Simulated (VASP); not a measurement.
Computed with PBE GGA, VASP's PBE PAW potentials (set 64) (plane waves; VASP).

VASP ran on this input.

File POSCAR:
```
Sr
1
    0.0000000000     3.0730830000     3.1201100000
    3.0870310000     0.0000000000     3.1201100000
    3.0870310000     3.0730830000     0.0000000000
Sr
1
Direct
  0.0000000000   0.0000000000   0.0000000000
```

KPOINTS:
```
Regular mesh
0
Gamma
  9 9 9
0 0 0
```

INCAR:
```
ALGO = Normal
EDIFF = 1E-3
ENCUT = 400
GGA = PE
ISIF = 2
ISMEAR = 1
LASPH = T
LCHARG = F
LMAXMIX = 4
LREAL = F
LWAVE = F
NELM = 100
PREC = Accurate
SIGMA = 0.1
SYSTEM = Sr
```

POTCAR, in this order: Sr_sv (PBE.64 set). Program: vasp_std.

Output

File OSZICAR:
```
       N       E                     dE             d eps       ncg     rms          rms(c)
DAV:   1     0.315822573886E+02    0.31582E+02   -0.42239E+03  2250   0.773E+02
DAV:   2    -0.265046950095E+00   -0.31847E+02   -0.31603E+02  2448   0.149E+02
DAV:   3    -0.156187310808E+01   -0.12968E+01   -0.12877E+01  3330   0.247E+01
DAV:   4    -0.161707477065E+01   -0.55202E-01   -0.55085E-01  3323   0.454E+00
DAV:   5    -0.161773895021E+01   -0.66418E-03   -0.66377E-03  3528   0.396E-01    0.106E+01
DAV:   6    -0.161978132653E+01   -0.20424E-02   -0.67278E-03  2898   0.109E+00    0.594E+00
DAV:   7    -0.162109259570E+01   -0.13113E-02   -0.11578E-02  2589   0.141E+00    0.292E-01
DAV:   8    -0.162109121270E+01    0.13830E-05   -0.18583E-03  2576   0.266E-01
   1 F= -.16210912E+01 E0= -.16207521E+01  d E =-.101728E-02
```

### OUTCAR
```
------------------------ aborting loop because EDIFF is reached ----------------------------------------
  FORCE on cell =-STRESS in cart. coord.  units (eV):
  Direction    XX          YY          ZZ          XY          YZ          ZX
  --------------------------------------------------------------------------------------
  Total       -0.2857830     -0.2793322     -0.3042637      0.0000000      0.0000000      0.0000000
  in kB       -7.7344922     -7.5599058     -8.2346580      0.0000000      0.0000000      0.0000000
  external PRESSURE =      -7.8430187 kB  Pullay stress =       0.0000000 kB
  volume of cell :       59.20
      direct lattice vectors                 reciprocal lattice vectors
     0.000000000  3.073083000  3.120110000    -0.161967923  0.162703057  0.160250760
     3.087031000  0.000000000  3.120110000     0.161967923 -0.162703057  0.160250760
     3.087031000  3.073083000  0.000000000     0.161967923  0.162703057 -0.160250760
 POSITION                                       TOTAL-FORCE (eV/Angst)
 -----------------------------------------------------------------------------------
      0.00000      0.00000      0.00000         0.000000      0.000000      0.000000
 -----------------------------------------------------------------------------------
    total drift:                               -0.000000     -0.000000     -0.000000
  FREE ENERGIE OF THE ION-ELECTRON SYSTEM (eV)
  ---------------------------------------------------
  free  energy   TOTEN  =        -1.6210912127 eV

  energy  without entropy=       -1.6200739277  energy(sigma->0) =       -1.62075212
```
(Selected blocks of OUTCAR.)

The crystal is fcc Sr with its cell slightly strained from cubic to face-centred orthorhombic. The cell was not relaxed at this level, and the single atom stays on its lattice site. The run is one of a series of settings (EDIFF = 1E-3 against the base run), some of them coarse on purpose.
